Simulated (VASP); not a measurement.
# CBr₂ClF: constrained RPA: how the levels kept from screening move one pair's Coulomb integrals

CBr₂ClF, molecule in box, 5 atoms in the cell. PBE, constrained RPA for the effective Coulomb interaction; PAW potentials F_GW, C_GW, Cl_GW, Br_GW (PBE set).

Room added around the molecule (Å): 8; Target states: HOMO and LUMO; Empty bands asked for: 357; Cutoff of the response function (eV): 80.

## Input

INCAR.step1:
```
SYSTEM = CBr2ClF
ENCUT    = 490            ! plane-wave cutoff, eV
PREC     = Accurate       ! precision mode
ISMEAR   = -1             ! smearing method
SIGMA    = 0.02           ! smearing width, eV
LASPH    = .TRUE.         ! aspherical terms in the spheres
EDIFF    = 1E-7           ! SCF threshold, eV
GGA      = PE             ! functional
ALGO     = Normal         ! electronic algorithm
NELM     = 150            ! most SCF steps
LWAVE    = .TRUE.         ! write WAVECAR
LCHARG   = .FALSE.        ! write CHGCAR
```

INCAR.step2, as INCAR.step1 but for:
```
- NELM = 150
+ NELM = 40
+ NELMIN = 12
+ NBANDS = 373
+ LOPTICS = .TRUE.
```

INCAR.step3:
```
SYSTEM = CBr2ClF
ENCUT    = 490            ! plane-wave cutoff, eV
PREC     = Accurate       ! precision mode
ISMEAR   = -1             ! smearing method
SIGMA    = 0.02           ! smearing width, eV
LASPH    = .TRUE.         ! aspherical terms in the spheres
GGA      = PE             ! functional
ALGO     = CRPA           ! electronic algorithm
NBANDS   = 376            ! bands
ENCUTGW  = 80             ! cutoff of the response function
PRECFOCK = Fast         
LOCALIZED_BASIS= BLOCH        
LWAVE    = .FALSE.        ! write WAVECAR
LCHARG   = .FALSE.        ! write CHGCAR
NTARGET_STATES= 16 17         
```

INCAR.step4, as INCAR.step3 but for:
```
+ NCRPA_BANDS = 16 17
```

INCAR.step5 to INCAR.step6 change the same tag again: NCRPA_BANDS = 15 16 17 18, 14 15 16 17 18 19.

KPOINTS:
```
k-points
0
Gamma
  1 1 1
```

POSCAR:
```
CBr2ClF
1.0
   10.1600000000      0.0000000000      0.0000000000
    0.0000000000     10.6700000000      0.0000000000
    0.0000000000      0.0000000000     10.9600000000
F C Cl Br
1 1 1 2
Direct
    0.6064370100      0.3907357000      0.5258713500
    0.4937696800      0.4508200500      0.5053512700
    0.3935629900      0.4372680400      0.6348129500
    0.4094586600      0.3749531400      0.3651870500
    0.5337795200      0.6250468600      0.4727235300
```

Commands (each step's output is kept before the next begins):
```
cat potpaw_PBE.64/F_GW/POTCAR potpaw_PBE.64/C_GW/POTCAR potpaw_PBE.64/Cl_GW/POTCAR potpaw_PBE.64/Br_GW/POTCAR > POTCAR
cp INCAR.step1 INCAR
mpirun -np 4 vasp_std > vasp.out
cp INCAR.step2 INCAR
mpirun -np 4 vasp_std > vasp.out
cp INCAR.step3 INCAR
mpirun -np 4 vasp_std > vasp.out
rm WFULL*.tmp
cp INCAR.step4 INCAR
mpirun -np 4 vasp_std > vasp.out
rm WFULL*.tmp
cp INCAR.step5 INCAR
mpirun -np 4 vasp_std > vasp.out
rm WFULL*.tmp
cp INCAR.step6 INCAR
mpirun -np 4 vasp_std > vasp.out
```

## Result

- Smallest screened Coulomb mean in the table (eV): 6.09
- Largest (eV): 6.10

The same integrals with different levels kept from screening:

| Transitions left out of the screening | Number of target states | Screened Coulomb mean (eV) | Screened exchange between states (eV) | Bare exchange between states (eV) |
|---|---|---|---|---|
| nothing | 2 | 6.09 | 0.16 | 0.26 |
| HOMO and LUMO (bands 16 to 17) | 2 | 6.09 | 0.18 | 0.26 |
| HOMO-1 to LUMO+1 (bands 15 to 18) | 2 | 6.09 | 0.18 | 0.26 |
| HOMO-2 to LUMO+2 (bands 14 to 19) | 2 | 6.10 | 0.19 | 0.26 |

Target levels:

| Band | Energy (eV) | Occupation |
|---|---|---|
| 16 | -6.49 | 1.00 |
| 17 | -2.38 | 0.00 |

VASP 6.6.1 took 318 s on 4 cores (Intel Xeon Platinum 8259CL @ 2.50GHz (Skylake/Cascade Lake)), a shared host.
